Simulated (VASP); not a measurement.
Computed with PBEsol GGA, VASP's PBE PAW potentials (set 64) (plane waves; VASP 6.6.1).

Gaps are without spin-orbit coupling. LiNbO3 is in its centrosymmetric, paraelectric high-temperature structure, kept by symmetry in the relaxation, not in the ferroelectric R3c phase that is stable at room temperature.

Order these relaxed crystals by band gap, smallest first: LiNbO3, R-3c (167); CsAu, Pm-3m (221); PbF2, Fm-3m (225); SnS2, P6_3mc (186).

CsAu, Pm-3m (221) (0.77 eV), SnS2, P6_3mc (186) (1.25 eV), LiNbO3, R-3c (167) (2.54 eV), PbF2, Fm-3m (225) (4.30 eV)
